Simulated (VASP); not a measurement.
Level of theory: PBE GGA with D3 dispersion (Becke-Johnson damping), VASP's PBE PAW potentials (set 64) (plane waves; VASP).

The input files of a VASP run:

### INCAR
```
SYSTEM=Mg
PREC=Accurate; ENCUT=520; LREAL=.FALSE.
LASPH=.TRUE.; ICHARG=11
EDIFF=1E-7; NELM=100; ALGO=Normal
ISMEAR=0; SIGMA=0.05
GGA=PE; IVDW=12
LWAVE=.FALSE.; LCHARG=.FALSE.; LORBIT=11
```

### POSCAR
```
Mg
1
    1.5750112310    -2.7279999029     0.0000000000
    1.5750112310     2.7279999029     0.0000000000
    0.0000000000     0.0000000000     5.0312035788
Mg
2
Direct
  0.3333330000   0.6666670000   0.2500000000
  0.6666670000   0.3333330000   0.7500000000
```

### KPOINTS
```
k-points along high-symmetry lines
10
Line-mode
Reciprocal
  0.000000   0.000000   0.000000 ! GAMMA
 -0.000000   0.500000   0.000000 ! M

 -0.000000   0.500000   0.000000 ! M
 -0.333333   0.666667   0.000000 ! K

 -0.333333   0.666667   0.000000 ! K
  0.000000   0.000000   0.000000 ! GAMMA

  0.000000   0.000000   0.000000 ! GAMMA
  0.000000   0.000000   0.500000 ! A

  0.000000   0.000000   0.500000 ! A
 -0.000000   0.500000   0.500000 ! L

 -0.000000   0.500000   0.500000 ! L
 -0.333333   0.666667   0.500000 ! H

 -0.333333   0.666667   0.500000 ! H
  0.000000   0.000000   0.500000 ! A

 -0.000000   0.500000   0.500000 ! L
 -0.000000   0.500000   0.000000 ! M

 -0.333333   0.666667   0.500000 ! H
 -0.333333   0.666667   0.000000 ! K
```

POTCAR, in this order: Mg (PBE.64 set). Program: vasp_std. Read from the step before: CHGCAR.

The run wrote:

### OSZICAR
```
       N       E                     dE             d eps       ncg     rms          rms(c)
DAV:   1     0.775773138811E+00    0.77577E+00   -0.12949E+03  1080   0.463E+02
DAV:   2    -0.230140520965E+01   -0.30772E+01   -0.27938E+01  1422   0.287E+01
DAV:   3    -0.232346210274E+01   -0.22057E-01   -0.22016E-01  1542   0.321E+00
DAV:   4    -0.232350237540E+01   -0.40273E-04   -0.40273E-04  1452   0.119E-01
DAV:   5    -0.232350257981E+01   -0.20441E-06   -0.20425E-06  1506   0.714E-03
DAV:   6    -0.232350258273E+01   -0.29175E-08   -0.27907E-08  1536   0.611E-04
   1 F= -.29255982E+01 E0= -.29245806E+01  d E =-.203513E-02
```

### OUTCAR
```
 val. band max:        2.5268068639   @ k =  -0.3333   0.6667   0.2222

 cond. band min:       2.5806185255   @ k =  -0.0741   0.5370   0.5000



 k-point     1 :       0.0000    0.0000    0.0000
  band No.  band energies     occupation
      1      -4.2397      2.00000
      2       1.2631      2.00000
      3       1.8718      2.00000
      4      14.0679      0.00000
      5      14.0909      0.00000
      6      14.2686      0.00000

 k-point     2 :       0.0000    0.0556    0.0000
  band No.  band energies     occupation
      1      -4.1771      2.00000
      2       1.3197      2.00000
      3       1.9322      2.00000
      4      12.6517      0.00000
      5      13.2872      0.00000
      6      14.0963      0.00000

 k-point     3 :       0.0000    0.1111    0.0000
  band No.  band energies     occupation
      1      -3.9896      2.00000
      2       1.4898      2.00000
      3       2.1121      2.00000
      4      10.9052      0.00000
      5      12.5136      0.00000
      6      13.3106      0.00000

 k-point     4 :       0.0000    0.1667    0.0000
  band No.  band energies     occupation
      1      -3.6779      2.00000
      2       1.7735      2.00000
      3       2.4076      2.00000
      4       9.1978      0.00000
      5      11.8412      0.00000
      6      12.4527      0.00000

 k-point     5 :       0.0000    0.2222    0.0000
  band No.  band energies     occupation
      1      -3.2433      2.00000
      2       2.1710      2.00000
      3       2.8087      0.00000
      4       7.5816      0.00000
      5      11.2726      0.00000
      6      11.5788      0.00000

 k-point     6 :       0.0000    0.2778    0.0000
  band No.  band energies     occupation
      1      -2.6877      2.00000
      2       2.6827      0.00187
      3       3.2830      0.00000
      4       6.0987      0.00000
      5      10.6683      0.00000
      6      10.8080      0.00000

...
```

The density is held fixed in this step and the k-points lie only along lines, which don't sample the whole Brillouin zone. So the total energy and stress aren't those of the crystal, and the Fermi level that sets the printed occupations is only approximate. Mg is a metal: the "val. band max" and "cond. band min" are only the sampled levels next to the Fermi level, and the space between them is no band gap.

The compound is Mg in the hcp structure. It was relaxed first, which changed the volume by -7 %.
